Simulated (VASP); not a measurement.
Level of theory: PBE GGA, VASP's PBE PAW potentials (set 64) (plane waves; VASP).

The input files of a VASP run:

KPOINTS:
```
Automatic mesh
0
Gamma
8 8 8
0 0 0
```

### INCAR
```
SYSTEM = TiO2
PREC = Accurate
ENCUT = 620
EDIFF = 1E-6
NELM = 100
ALGO = Normal
LREAL = .FALSE.
LASPH = .TRUE.
ISMEAR = 0
SIGMA = 0.05
GGA = PE
LMAXMIX = 4
LWAVE = .FALSE.
LCHARG = .FALSE.
IBRION = 2
ISIF = 3
NSW = 40
EDIFFG = -0.02
PSTRESS = 450
```

**POSCAR**
```
TiO2
1
   -1.8580942510     1.8580942510     4.1192390792
    1.8580942510    -1.8580942510     4.1192390792
    1.8580942510     1.8580942510    -4.1192390792
Ti O
2 4
Direct
  0.7500000000   0.2500000000   0.5000000000
  0.0000000000   0.0000000000   0.0000000000
  0.5189078846   0.0189078846   0.5000000000
  0.7689078846   0.7689078846   0.0000000000
  0.2310921154   0.2310921154   0.0000000000
  0.9810921154   0.4810921154   0.5000000000
```

POTCAR, in this order: Ti_sv O (PBE.64 set). Program: vasp_std.

The run wrote:

**OSZICAR**
```
       N       E                     dE             d eps       ncg     rms          rms(c)
DAV:   1     0.741716475690E+03    0.74172E+03   -0.28070E+04  3312   0.233E+03
DAV:   2     0.661491262305E+02   -0.67557E+03   -0.65328E+03  3452   0.633E+02
DAV:   3    -0.615392400134E+02   -0.12769E+03   -0.12349E+03  5272   0.233E+02
DAV:   4    -0.673416623661E+02   -0.58024E+01   -0.57944E+01  4372   0.533E+01
DAV:   5    -0.675598633148E+02   -0.21820E+00   -0.21816E+00  4648   0.908E+00    0.391E+01
DAV:   6    -0.523101437630E+02    0.15250E+02   -0.10043E+02  4108   0.109E+02    0.134E+01
DAV:   7    -0.521739106491E+02    0.13623E+00   -0.13560E+01  4408   0.324E+01    0.108E+01
DAV:   8    -0.522644900981E+02   -0.90579E-01   -0.23621E+00  4224   0.167E+01    0.305E+00
DAV:   9    -0.521769901185E+02    0.87500E-01   -0.79174E-01  4356   0.911E+00    0.927E-01
DAV:  10    -0.521846492329E+02   -0.76591E-02   -0.64804E-02  3684   0.217E+00    0.273E-01
DAV:  11    -0.521834729018E+02    0.11763E-02   -0.81789E-03  4320   0.667E-01    0.629E-02
DAV:  12    -0.521835459466E+02   -0.73045E-04   -0.75530E-04  4188   0.281E-01    0.651E-02
DAV:  13    -0.521835316172E+02    0.14329E-04   -0.13243E-04  4376   0.930E-02    0.102E-02
DAV:  14    -0.521835339812E+02   -0.23640E-05   -0.16273E-05  4540   0.399E-02    0.120E-02
DAV:  15    -0.521835331657E+02    0.81554E-06   -0.83577E-06  4344   0.326E-02
   1 F= -.36205828E+02 E0= -.36205828E+02  d E =-.362058E+02
```

File OUTCAR:
```
------------------------ aborting loop because EDIFF is reached ----------------------------------------
  FORCE on cell =-STRESS in cart. coord.  units (eV):
  Direction    XX          YY          ZZ          XY          YZ          ZX
  --------------------------------------------------------------------------------------
  Total       16.0028304     16.0028304     16.0048780      0.0000000      0.0000000      0.0000000
  in kB      450.7076341    450.7076341    450.7653057      0.0000000      0.0000000      0.0000000
  external PRESSURE =       0.7268579 kB  Pullay stress =     450.0000000 kB
  volume of cell :       56.89
      direct lattice vectors                 reciprocal lattice vectors
    -1.858094251  1.858094251  4.119239079     0.000000000  0.269092916  0.121381641
     1.858094251 -1.858094251  4.119239079     0.269092916  0.000000000  0.121381641
     1.858094251  1.858094251 -4.119239079     0.269092916  0.269092916  0.000000000
 POSITION                                       TOTAL-FORCE (eV/Angst)
 -----------------------------------------------------------------------------------
     -0.00000      1.85809      2.05962         0.000000      0.000000      0.000000
      0.00000      0.00000      0.00000         0.000000      0.000000      0.000000
      0.00000      1.85809      0.15577        -0.000000     -0.000000     -0.013532
      0.00000      0.00000      6.33463        -0.000000     -0.000000     -0.013532
      0.00000      0.00000      1.90385        -0.000000     -0.000000      0.013532
      0.00000      1.85809      3.96347         0.000000      0.000000      0.013532
 -----------------------------------------------------------------------------------
    total drift:                               -0.000000      0.000000     -0.000000
  FREE ENERGIE OF THE ION-ELECTRON SYSTEM (eV)
  ---------------------------------------------------
  free  energy   TOTEN  =       -52.1835331657 eV

  energy  without entropy=      -52.1835331657  energy(sigma->0) =      -52.18353317
  enthalpy is  TOTEN    =       -36.2058280738 eV   P V=       15.9777050918

 reached required accuracy - stopping structural energy minimisation
```
(Selected blocks of OUTCAR.)

The compound is TiO2 in the anatase structure, one of several forms; rutile is the usual stable one at ambient pressure. At 45 GPa real TiO2 takes denser structures, so this is a hypothetical compressed anatase, kept by the starting structure and its symmetry. It was relaxed first under an external pressure of 45 GPa.
